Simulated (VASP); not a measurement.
Calculation: PBEsol GGA, VASP's PBE PAW potentials (set 64) (plane waves; VASP).

The input files of a VASP run:

KPOINTS:
```
k-points along high-symmetry lines
15
Line-mode
Reciprocal
  0.000000   0.000000   0.000000 ! GAMMA
  0.000000   0.500000   0.000000 ! X

  0.000000   0.500000   0.000000 ! X
  0.500000   0.500000   0.000000 ! M

  0.500000   0.500000   0.000000 ! M
  0.000000   0.000000   0.000000 ! GAMMA

  0.000000   0.000000   0.000000 ! GAMMA
  0.500000   0.500000   0.500000 ! R

  0.500000   0.500000   0.500000 ! R
  0.000000   0.500000   0.000000 ! X

  0.500000   0.500000   0.500000 ! R
  0.500000   0.500000   0.000000 ! M
```

INCAR:
```
SYSTEM = TlBr
PREC = Accurate
ENCUT = 400
EDIFF = 1E-7
NELM = 100
ALGO = Normal
LREAL = .FALSE.
LASPH = .TRUE.
ISMEAR = 0
SIGMA = 0.05
GGA = PS
LMAXMIX = 4
LWAVE = .FALSE.
LCHARG = .FALSE.
LORBIT = 11
ICHARG = 11
```

POSCAR:
```
TlBr
1
    3.9104678260    -0.0000000000    -0.0000000000
   -0.0000000000     3.9104678260    -0.0000000000
    0.0000000000    -0.0000000000     3.9104678260
Tl Br
1 1
Direct
  0.0000000000   0.0000000000   0.0000000000
  0.5000000000   0.5000000000   0.5000000000
```

POTCAR, in this order: Tl_d Br (PBE.64 set). Program: vasp_std. Read from the step before: CHGCAR.

What VASP printed:

File OSZICAR:
```
       N       E                     dE             d eps       ncg     rms          rms(c)
DAV:   1     0.803029149185E+02    0.80303E+02   -0.87120E+03  2680   0.100E+03
DAV:   2    -0.286786054126E+01   -0.83171E+02   -0.80272E+02  3162   0.219E+02
DAV:   3    -0.577752257911E+01   -0.29097E+01   -0.29070E+01  2712   0.370E+01
DAV:   4    -0.579283679637E+01   -0.15314E-01   -0.15313E-01  3060   0.327E+00
DAV:   5    -0.579296190408E+01   -0.12511E-03   -0.12511E-03  2844   0.295E-01
DAV:   6    -0.579296414758E+01   -0.22435E-05   -0.22435E-05  3036   0.383E-02
DAV:   7    -0.579296420172E+01   -0.54141E-07   -0.54147E-07  2962   0.562E-03
   1 F= -.57929642E+01 E0= -.57929642E+01  d E =-.248602E-13
```

**OUTCAR**
```
 val. band max:        2.8415342448   @ k =   0.0000   0.5000   0.0000

 cond. band min:       4.4244474048   @ k =   0.0000   0.5000   0.0000



 k-point     1 :       0.0000    0.0000    0.0000
  band No.  band energies     occupation
      1     -11.2491      2.00000
      2      -7.3424      2.00000
      3      -7.3424      2.00000
      4      -7.1332      2.00000
      5      -7.1332      2.00000
      6      -7.1332      2.00000
      7      -2.0113      2.00000
      8       1.2806      2.00000
      9       1.2806      2.00000
     10       1.2806      2.00000
     11       9.5507      0.00000
     12       9.5507      0.00000
     13      10.1875      0.00000
     14      10.1875      0.00000

 k-point     2 :       0.0000    0.0357    0.0000
  band No.  band energies     occupation
      1     -11.2458      2.00000
      2      -7.3422      2.00000
      3      -7.3405      2.00000
      4      -7.1342      2.00000
      5      -7.1342      2.00000
      6      -7.1331      2.00000
      7      -2.0263      2.00000
      8       1.2870      2.00000
      9       1.2870      2.00000
     10       1.2891      2.00000
     11       9.4436      0.00000
     12       9.5585      0.00000
     13      10.1654      0.00000
     14      10.1655      0.00000

 k-point     3 :       0.0000    0.0714    0.0000
  band No.  band energies     occupation
      1     -11.2359      2.00000
      2      -7.3418      2.00000
      3      -7.3347      2.00000
      4      -7.1371      2.00000
      5      -7.1371      2.00000
      6      -7.1329      2.00000
      7      -2.0701      2.00000
      8       1.3059      2.00000
      9       1.3059      2.00000
     10       1.3153      2.00000
     11       9.1653      0.00000
     12       9.5818      0.00000
     13      10.1005      0.00000
     14      10.1005      0.00000

 k-point     4 :       0.0000    0.1071    0.0000
  band No.  band energies     occupation
      1     -11.2199      2.00000
...
```

The density is held fixed in this step, so its total energy and stress have no physical meaning. Unless said otherwise, spin-orbit coupling is left out, though it shifts the bands of the heavy elements here.

The compound is TlBr in the CsCl type structure. It was relaxed first, which changed the volume by -6 %.
